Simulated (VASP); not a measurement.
```
PrS
1.0
    0.00000     2.90359     2.90359
    2.90359     0.00000     2.90359
    2.90359     2.90359     0.00000
Pr S
1 1
Direct
  0.00000   0.00000   0.00000
  0.50000   0.50000   0.50000
```

The base run (VASP): PBE GGA, plane waves, VASP's PBE PAW potentials (set 64). Settings: 400 eV cut-off, 10×10×10 Γ-centred mesh, first-order Methfessel-Paxton smearing of 0.10 eV, potentials Pr_3 S.

The 4f electrons are frozen in the core of the lanthanide potential, so the 4f levels and their magnetism are missing.

One setting is varied; ΔE counts from the most expensive setting. The base run took about 30 core-seconds. The timings are rough (shared machines, no repeats); factors under 2 mean little.

The pressure holds a Pulay error that falls with the cut-off, as the column shows.

| setting | cost over the base run | electronic steps | ΔE (meV/atom) | pressure (GPa) |
|---|---|---|---|---|
| ENCUT = 175 | ___ | 12 | ___ | ___ |
| ENCUT = 200 | about 1/2 | 12 | 13.1 | -2.79 |
| ENCUT = 325 | within a factor of 2 | 12 | 1.2 | -0.17 |
| base run | reference | 12 | 0.2 | -0.12 |
| ENCUT = 425 | within a factor of 2 | 12 | 0.2 | -0.12 |
| ENCUT = 475 | within a factor of 2 | 12 | 0.2 | -0.13 |
| ENCUT = 500 | within a factor of 2 | 12 | 0.2 | -0.12 |
| ENCUT = 725 | about 2 times | 12 | 0.0 | -0.09 |

Problem. Complete the blanks.

Solution. 
- ENCUT = 175, cost over the base run: about 1/3
- ENCUT = 175, ΔE (meV/atom): 8.9 (smaller than at 200 eV, but not better converged, as the pressure shows: at such low cut-offs ΔE needn't fall steadily)
- ENCUT = 175, pressure (GPa): -5.00

Left out are runs that failed, have no time on record or changed the cell.

The structure comes from a computed database's PrS entry (Fm-3m); how it stands against other phases isn't given here. The cell was not relaxed at this level.
